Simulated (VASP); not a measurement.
Method: PBEsol GGA, VASP's PBE PAW potentials (set 64) (plane waves; VASP).

A VASP calculation is set up with these files.

### KPOINTS
```
Automatic mesh
0
Gamma
6 6 6
0 0 0
```

INCAR:
```
LMAXMIX = 4   ! l cut-off of mixed one-centre charges
IBRION = 2   ! conjugate gradients
ALGO = Normal   ! blocked Davidson
SYSTEM = Mg2Ge
ISIF = 3   ! ions, shape and volume
LASPH = .True.   ! aspherical one-centre terms
GGA = PS   ! PBEsol
EDIFF = 1E-6   ! SCF stop (eV)
EDIFFG = -0.02
LREAL = .False.   ! projection in real space or not
PREC = Accurate
SIGMA = 0.05   ! width (eV)
NELM = 100   ! most electronic steps
ISMEAR = 0
ENCUT = 500   ! plane-wave cut-off (eV)
LWAVE = .False.
NSW = 40
LCHARG = .False.
```

File POSCAR:
```
Mg2Ge
1
    0.0000000000     3.1778672936     3.1778672936
    3.1778672936     0.0000000000     3.1778672936
    3.1778672936     3.1778672936     0.0000000000
Mg Ge
2 1
Direct
  0.2500000000   0.2500000000   0.2500000000
  0.7500000000   0.7500000000   0.7500000000
  0.0000000000   0.0000000000   0.0000000000
```

POTCAR, in this order: Mg Ge_d (PBE.64 set). Program: vasp_std.

The resulting files:

File OSZICAR:
```
       N       E                     dE             d eps       ncg     rms          rms(c)
DAV:   1     0.756986449150E+02    0.75699E+02   -0.88308E+03   446   0.220E+03
DAV:   2    -0.189363776538E+00   -0.75888E+02   -0.73509E+02   431   0.407E+02
DAV:   3    -0.950131686981E+01   -0.93120E+01   -0.92787E+01   511   0.999E+01
DAV:   4    -0.975306777831E+01   -0.25175E+00   -0.25170E+00   476   0.172E+01
DAV:   5    -0.975912493300E+01   -0.60572E-02   -0.60570E-02   546   0.279E+00    0.334E+00
DAV:   6    -0.931822620496E+01    0.44090E+00   -0.58186E-01   511   0.385E+00    0.172E+00
DAV:   7    -0.922132931083E+01    0.96897E-01   -0.30786E-01   521   0.396E+00    0.508E-01
DAV:   8    -0.922012386310E+01    0.12054E-02   -0.20158E-02   491   0.225E+00    0.115E-01
DAV:   9    -0.921983192464E+01    0.29194E-03   -0.14524E-03   506   0.711E-01    0.289E-02
DAV:  10    -0.921981984088E+01    0.12084E-04   -0.11626E-04   471   0.948E-02    0.862E-03
DAV:  11    -0.921982159593E+01   -0.17550E-05   -0.10229E-05   481   0.417E-02    0.525E-03
DAV:  12    -0.921982120455E+01    0.39138E-06   -0.34062E-06   471   0.206E-02
   1 F= -.92198212E+01 E0= -.92195797E+01  d E =-.921982E+01
```

OUTCAR:
```
------------------------ aborting loop because EDIFF is reached ----------------------------------------
  FORCE on cell =-STRESS in cart. coord.  units (eV):
  Direction    XX          YY          ZZ          XY          YZ          ZX
  --------------------------------------------------------------------------------------
  Total        0.0077149      0.0077149      0.0077149     -0.0000000      0.0000000      0.0000000
  in kB        0.1925771      0.1925771      0.1925771     -0.0000000      0.0000000      0.0000000
  external PRESSURE =       0.1925771 kB  Pullay stress =       0.0000000 kB
  volume of cell :       64.19
      direct lattice vectors                 reciprocal lattice vectors
     0.000000000  3.177867294  3.177867294    -0.157338225  0.157338225  0.157338225
     3.177867294  0.000000000  3.177867294     0.157338225 -0.157338225  0.157338225
     3.177867294  3.177867294  0.000000000     0.157338225  0.157338225 -0.157338225
  FREE ENERGIE OF THE ION-ELECTRON SYSTEM (eV)
  ---------------------------------------------------
  free  energy   TOTEN  =        -9.2198212046 eV

  energy  without entropy=       -9.2193381681  energy(sigma->0) =       -9.21957969

 reached required accuracy - stopping structural energy minimisation
```
(Selected blocks of OUTCAR.)

The compound is Mg2Ge in the antifluorite structure. It was relaxed first.
